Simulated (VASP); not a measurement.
Computed with PBE GGA + U (Dudarev), VASP's PBE PAW potentials (set 64) (plane waves; VASP).

Input for VASP

File KPOINTS:
```
Automatic mesh
0
Gamma
16 16 8
0 0 0
```

INCAR:
```
LCHARG = .FALSE.
PREC = Accurate
LDAUPRINT = 1
NELM = 100   ! most electronic steps
LDAU = .TRUE.
ISIF = 2
LASPH = .TRUE.
SIGMA = 0.05   ! width (eV)
EDIFF = 1E-6
LREAL = .FALSE.
ISMEAR = 0   ! Gaussian
LWAVE = .FALSE.
SYSTEM = CoO
ENCUT = 520   ! plane-wave cut-off (eV)
LMAXMIX = 4   ! l cut-off of mixed one-centre charges
GGA = PE
LDAUTYPE = 2   ! Dudarev
LDAUJ = 0 0
LDAUU = 3.32 0
ALGO = Normal   ! blocked Davidson
ISPIN = 2   ! spin-polarised
LORBIT = 11   ! lm-projected
LDAUL = 2 -1
```

**POSCAR**
```
CoO
1
    1.5187653372     0.8768600708     2.4194793842
   -1.5187653372     0.8768600708     2.4194793842
   -0.0000000000    -3.5074382825     4.8389587744
Co O
2 2
Direct
  0.0000000000   0.0000000000   0.0000000000
  0.0000000000   0.0000000000   0.5000000000
  0.5000000000   0.5000000000   0.2500000000
  0.5000000000   0.5000000000   0.7500000000
```

POTCAR, in this order: Co O (PBE.64 set). Program: vasp_std. The INCAR's line for the spin-polarised start is left out here.

The run wrote:

OUTCAR:
```
 ion  position               nearest neighbor table
   1  0.000  0.000  0.000-   3 2.13   4 2.13   3 2.13   4 2.13   4 2.13   3 2.13   2 2.99   2 2.99
                             2 3.04   2 3.04   2 3.04   2 3.04
   2  0.000  0.000  0.500-   3 2.13   4 2.13   3 2.13   4 2.13   3 2.13   4 2.13   1 2.99   1 2.99
                             1 3.04   1 3.04   1 3.04   1 3.04
   3  0.500  0.500  0.250-   1 2.13   2 2.13   1 2.13   2 2.13   1 2.13   2 2.13
   4  0.500  0.500  0.750-   1 2.13   2 2.13   1 2.13   2 2.13   2 2.13   1 2.13
  LATTYP: Found a base centered monoclinic cell.
 ALAT       =     5.1469463080
 B/A-ratio  =     0.5901617178
 C/A-ratio  =     1.0221902676
 COS(beta)  =    -0.3407302177
 Subroutine PRICEL returns following result:
  LATTYP: Found a trigonal (rhomboedric) cell.
 ALAT       =     2.9882120627
 COS(alpha) =     0.4833592979
 Subroutine GETGRP returns: Found  4 space group operations
The static configuration has the point symmetry C_2h.
The dynamic configuration has the point symmetry C_2h.
The overall configuration has the point symmetry C_2h.
 Subroutine INISYM returns: Found  4 space group operations
 Subroutine IBZKPT returns following result:
 Found    554 irreducible k-points:

 Following reciprocal coordinates:
            Coordinates               Weight
  0.000000  0.000000  0.000000      1.000000
  0.062500  0.000000  0.000000      4.000000
  0.125000  0.000000  0.000000      4.000000
  0.187500  0.000000 -0.000000      4.000000
  0.250000  0.000000  0.000000      4.000000
  0.312500  0.000000  0.000000      4.000000
  0.375000  0.000000 -0.000000      4.000000
  0.437500  0.000000  0.000000      4.000000
  0.500000  0.000000  0.000000      2.000000
  0.062500  0.062500  0.000000      2.000000
  0.125000  0.062500 -0.000000      4.000000
  0.187500  0.062500  0.000000      4.000000
  0.250000  0.062500  0.000000      4.000000
  0.312500  0.062500  0.000000      4.000000
  0.375000  0.062500  0.000000      4.000000
  0.437500  0.062500 -0.000000      4.000000
  0.500000  0.062500  0.000000      4.000000
 -0.437500  0.062500  0.000000      4.000000
 -0.375000  0.062500  0.000000      4.000000
 -0.312500  0.062500 -0.000000      4.000000
 -0.250000  0.062500  0.000000      4.000000
 -0.187500  0.062500  0.000000      4.000000
 -0.125000  0.062500  0.000000      4.000000
 -0.062500  0.062500  0.000000      2.000000
  0.125000  0.125000  0.000000      2.000000
  0.187500  0.125000  0.000000      4.000000
  0.250000  0.125000 -0.000000      4.000000
  0.312500  0.125000  0.000000      4.000000
  0.375000  0.125000  0.000000      4.000000
  0.437500  0.125000  0.000000      4.000000
  0.500000  0.125000  0.000000      4.000000
 -0.437500  0.125000  0.000000      4.000000
 -0.375000  0.125000  0.000000      4.000000
 -0.312500  0.125000 -0.000000      4.000000
 -0.250000  0.125000  0.000000      4.000000
 -0.187500  0.125000  0.000000      4.000000
 -0.125000  0.125000  0.000000      2.000000
  0.187500  0.187500 -0.000000      2.000000
  0.250000  0.187500  0.000000      4.000000
  0.312500  0.187500  0.000000      4.000000
   k-points           NKPTS =    554   k-points in BZ     NKDIM =    554   number of bands    NBANDS=     19
   number of dos      NEDOS =    301   number of ions     NIONS =      4
   total plane-waves  NPLWV =  27648
   dimension x,y,z NGX =    24 NGY =   24 NGZ =   48
   dimension x,y,z NGXF=    48 NGYF=   48 NGZF=   96
   ions per type =               2   2
   PREC   = accura    normal or accurate (medium, high low for compatibility)
   ISTART =      0    job   : 0-new  1-cont  2-samecut
   ICHARG =      2    charge: 1-file 2-atom 10-const
...
```

File OSZICAR:
```
       N       E                     dE             d eps       ncg     rms          rms(c)
DAV:   1     0.256673083265E+03    0.25667E+03   -0.14765E+04 42400   0.194E+03
DAV:   2     0.889880824264E+01   -0.24777E+03   -0.23347E+03 43117   0.394E+02
DAV:   3    -0.250425352687E+02   -0.33941E+02   -0.32491E+02 50154   0.166E+02
DAV:   4    -0.264604983335E+02   -0.14180E+01   -0.13921E+01 49436   0.348E+01
DAV:   5    -0.265094962199E+02   -0.48998E-01   -0.48831E-01 55415   0.600E+00    0.218E+01
DAV:   6    -0.232623255960E+02    0.32472E+01   -0.54970E+01 65037   0.122E+02    0.249E+01
DAV:   7    -0.224804280836E+02    0.78190E+00   -0.17061E+01 51672   0.840E+01    0.110E+01
DAV:   8    -0.229798930370E+02   -0.49946E+00   -0.29179E+00 60071   0.201E+01    0.715E+00
DAV:   9    -0.229775273800E+02    0.23657E-02   -0.14294E+00 72728   0.235E+01    0.316E+00
DAV:  10    -0.236397473165E+02   -0.66222E+00   -0.12749E+00 63388   0.164E+01    0.285E+00
DAV:  11    -0.236536178039E+02   -0.13870E-01   -0.40397E-02 45698   0.193E+00    0.282E+00
DAV:  12    -0.237985837849E+02   -0.14497E+00   -0.49342E-02 66348   0.314E+00    0.254E+00
DAV:  13    -0.241293663964E+02   -0.33078E+00   -0.22017E-01 68843   0.945E+00    0.185E+00
DAV:  14    -0.242139497865E+02   -0.84583E-01   -0.53045E-02 63140   0.399E+00    0.118E+00
DAV:  15    -0.242595162724E+02   -0.45566E-01   -0.30574E-02 66419   0.300E+00    0.578E-01
DAV:  16    -0.242789815616E+02   -0.19465E-01   -0.12511E-02 66271   0.227E+00    0.246E-01
DAV:  17    -0.242838430006E+02   -0.48614E-02   -0.42484E-03 66513   0.140E+00    0.959E-02
DAV:  18    -0.242841189752E+02   -0.27597E-03   -0.68086E-04 59251   0.382E-01    0.691E-02
DAV:  19    -0.242843280766E+02   -0.20910E-03   -0.90731E-05 66524   0.249E-01    0.526E-02
DAV:  20    -0.242844220361E+02   -0.93960E-04   -0.62441E-05 65568   0.201E-01    0.302E-02
DAV:  21    -0.242844451676E+02   -0.23131E-04   -0.24510E-05 64302   0.978E-02    0.166E-02
DAV:  22    -0.242844533718E+02   -0.82042E-05   -0.15095E-05 66469   0.846E-02    0.515E-03
DAV:  23    -0.242844553169E+02   -0.19451E-05   -0.25953E-06 40452   0.289E-02    0.421E-03
DAV:  24    -0.242844560073E+02   -0.69041E-06   -0.21933E-06 35450   0.375E-02
   1 F= -.24284456E+02 E0= -.24284456E+02  d E =-.293296E-17  mag=    -0.0000
```

File OUTCAR:
```
------------------------ aborting loop because EDIFF is reached ----------------------------------------
  FORCE on cell =-STRESS in cart. coord.  units (eV):
  Direction    XX          YY          ZZ          XY          YZ          ZX
  --------------------------------------------------------------------------------------
  Total        0.2221904      0.3091678      1.3843321      0.0000000     -0.4601017      0.0000000
  in kB        9.2068679     12.8109352     57.3623431      0.0000000    -19.0651596      0.0000000
  external PRESSURE =      26.4600487 kB  Pullay stress =       0.0000000 kB
  volume of cell :       38.67
      direct lattice vectors                 reciprocal lattice vectors
     1.518765337  0.876860071  2.419479384     0.329214782  0.190072208  0.137770659
    -1.518765337  0.876860071  2.419479384    -0.329214782  0.190072208  0.137770659
     0.000000000 -3.507438282  4.838958774     0.000000000 -0.190072208  0.068885369
 POSITION                                       TOTAL-FORCE (eV/Angst)
 -----------------------------------------------------------------------------------
      0.00000      0.00000      0.00000         0.000000      0.000000     -0.000000
      0.00000     -1.75372      2.41948         0.000000     -0.000000      0.000000
      0.00000      0.00000      3.62922        -0.000000     -0.000000      0.000000
      0.00000     -1.75372      6.04870        -0.000000      0.000000     -0.000000
 -----------------------------------------------------------------------------------
    total drift:                               -0.000000     -0.000000     -0.000000
  FREE ENERGIE OF THE ION-ELECTRON SYSTEM (eV)
  ---------------------------------------------------
  free  energy   TOTEN  =       -24.2844560073 eV

  energy  without entropy=      -24.2844560073  energy(sigma->0) =      -24.28445601

 total charge

# of ion       s       p       d       tot
------------------------------------------
    1        0.301   0.365   7.145   7.811
    2        0.301   0.365   7.145   7.811
    3        1.554   3.452   0.000   5.007
    4        1.554   3.452   0.000   5.007
--------------------------------------------------
tot          3.711   7.634  14.290  25.635

 magnetization (x)

# of ion       s       p       d       tot
------------------------------------------
    1        0.005   0.001   2.652   2.658
    2       -0.005  -0.001  -2.652  -2.658
    3        0.000   0.000   0.000   0.000
    4        0.000   0.000   0.000   0.000
--------------------------------------------------
tot          0.000   0.000   0.000   0.000
```
(Selected blocks of OUTCAR.)

The run starts antiferromagnetic, with opposite moments on the two Co atoms and none on O.

The structure comes from a computed database's CoO entry (R-3m); how it stands against other phases isn't given here. The cell isn't at rest in this magnetic order, as the stress in OUTCAR shows; the forces on the atoms vanish.
